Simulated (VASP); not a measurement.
Calculation: PBE GGA, VASP's PBE PAW potentials (set 64) (plane waves; VASP).

VASP ran on this input.

File POSCAR:
```
Mg2Si
1
    0.0000000000     3.1801544453     3.1801544453
    3.1801544453     0.0000000000     3.1801544453
    3.1801544453     3.1801544453     0.0000000000
Mg Si
2 1
Direct
  0.2617918801   0.2382081199   0.2617918801
  0.7500000000   0.7500000000   0.7500000000
  1.0000000000   0.0000000000   0.0000000000
```

### KPOINTS
```
Automatic mesh
0
Gamma
8 8 8
0 0 0
```

**INCAR**
```
SYSTEM = Mg2Si
PREC = Accurate
ENCUT = 480
EDIFF = 1E-7
NELM = 100
ALGO = Normal
LREAL = .FALSE.
LASPH = .TRUE.
ISMEAR = 0
SIGMA = 0.05
GGA = PE
LWAVE = .FALSE.
LCHARG = .FALSE.
ISIF = 2
```

POTCAR, in this order: Mg Si (PBE.64 set). Program: vasp_std.

What VASP printed:

OSZICAR:
```
       N       E                     dE             d eps       ncg     rms          rms(c)
DAV:   1     0.536659865254E+01    0.53666E+01   -0.26081E+03  1520   0.674E+02
DAV:   2    -0.917675849769E+01   -0.14543E+02   -0.13856E+02  2176   0.640E+01
DAV:   3    -0.945706642144E+01   -0.28031E+00   -0.28031E+00  1984   0.106E+01
DAV:   4    -0.945834595629E+01   -0.12795E-02   -0.12795E-02  2384   0.812E-01
DAV:   5    -0.945834864101E+01   -0.26847E-05   -0.26847E-05  2128   0.278E-02    0.350E+00
DAV:   6    -0.896984457670E+01    0.48850E+00   -0.12373E+00  1592   0.462E+00    0.196E+00
DAV:   7    -0.890238453447E+01    0.67460E-01   -0.39280E-01  1952   0.281E+00    0.915E-01
DAV:   8    -0.890216496960E+01    0.21956E-03   -0.10834E-02  1848   0.770E-01    0.231E-01
DAV:   9    -0.890215512059E+01    0.98490E-05   -0.14450E-04  2312   0.870E-02    0.156E-01
DAV:  10    -0.890223552442E+01   -0.80404E-04   -0.18986E-04  1768   0.803E-02    0.568E-02
DAV:  11    -0.890223022248E+01    0.53019E-05   -0.91350E-06  1856   0.157E-02    0.274E-02
DAV:  12    -0.890222937600E+01    0.84648E-06   -0.90873E-06  1712   0.149E-02    0.261E-03
DAV:  13    -0.890222942292E+01   -0.46922E-07   -0.22905E-07  1928   0.334E-03
   1 F= -.89022294E+01 E0= -.89022144E+01  d E =-.301201E-04
```

### OUTCAR
```
------------------------ aborting loop because EDIFF is reached ----------------------------------------
  FORCE on cell =-STRESS in cart. coord.  units (eV):
  Direction    XX          YY          ZZ          XY          YZ          ZX
  --------------------------------------------------------------------------------------
  Total        0.0092005      0.0426524      0.0092005      0.0000000      0.0000000     -0.1178675
  in kB        0.2291637      1.0623785      0.2291637      0.0000000      0.0000000     -2.9358232
  external PRESSURE =       0.5069020 kB  Pullay stress =       0.0000000 kB
  volume of cell :       64.32
      direct lattice vectors                 reciprocal lattice vectors
     0.000000000  3.180154445  3.180154445    -0.157225068  0.157225068  0.157225068
     3.180154445  0.000000000  3.180154445     0.157225068 -0.157225068  0.157225068
     3.180154445  3.180154445  0.000000000     0.157225068  0.157225068 -0.157225068
 POSITION                                       TOTAL-FORCE (eV/Angst)
 -----------------------------------------------------------------------------------
      1.59008      1.66508      1.59008         0.000000     -0.312429      0.000000
      4.77023      4.77023      4.77023        -0.000000      0.128540     -0.000000
      0.00000      0.00000      0.00000         0.000000      0.183889      0.000000
 -----------------------------------------------------------------------------------
    total drift:                               -0.000000     -0.000009     -0.000000
  FREE ENERGIE OF THE ION-ELECTRON SYSTEM (eV)
  ---------------------------------------------------
  free  energy   TOTEN  =        -8.9022294229 eV

  energy  without entropy=       -8.9021993028  energy(sigma->0) =       -8.90221436
```
(Selected blocks of OUTCAR.)

File OUTCAR:
```
 val. band max:        3.6353655944   @ k =   0.0000   0.0000   0.0000

 cond. band min:       3.7598466630   @ k =   0.5000   0.0000   0.5000


 Fermi energy:         3.6941336670

 k-point     1 :       0.0000    0.0000    0.0000
  band No.  band energies     occupation
      1      -5.5239      2.00000
      2       3.4931      2.00000
      3       3.5705      1.99953
      4       3.6354      1.90353
      5       5.4164      0.00000
      6       6.1259      0.00000
      7       6.1319      0.00000
      8       6.1397      0.00000

 k-point     2 :       0.1250    0.0000    0.0000
  band No.  band energies     occupation
      1      -5.3837      2.00000
      2       2.3824      2.00000
      3       3.3879      2.00000
      4       3.4777      2.00000
      5       5.5991      0.00000
      6       6.4166      0.00000
      7       6.4253      0.00000
      8       6.8265      0.00000

 k-point     3 :       0.0000    0.1250    0.0000
  band No.  band energies     occupation
      1      -5.3851      2.00000
      2       2.4538      2.00000
      3       3.3436      2.00000
      4       3.4446      2.00000
      5       5.5901      0.00000
      6       6.3729      0.00000
      7       6.3988      0.00000
      8       6.8637      0.00000

 k-point     4 :       0.2500    0.0000    0.0000
  band No.  band energies     occupation
      1      -4.9842      2.00000
      2       0.7543      2.00000
      3       3.1042      2.00000
      4       3.1990      2.00000
      5       5.2154      0.00000
      6       6.5811      0.00000
      7       6.6723      0.00000
      8       8.3442      0.00000

 k-point     5 :       0.0000    0.2500    0.0000
  band No.  band energies     occupation
      1      -4.9908      2.00000
      2       0.8190      2.00000
      3       3.0733      2.00000
      4       3.1767      2.00000
      5       5.2079      0.00000
      6       6.4936      0.00000
      7       6.5858      0.00000
...
```

The compound is Mg2Si in the antifluorite structure. This cell was strained or had an atom moved on purpose.
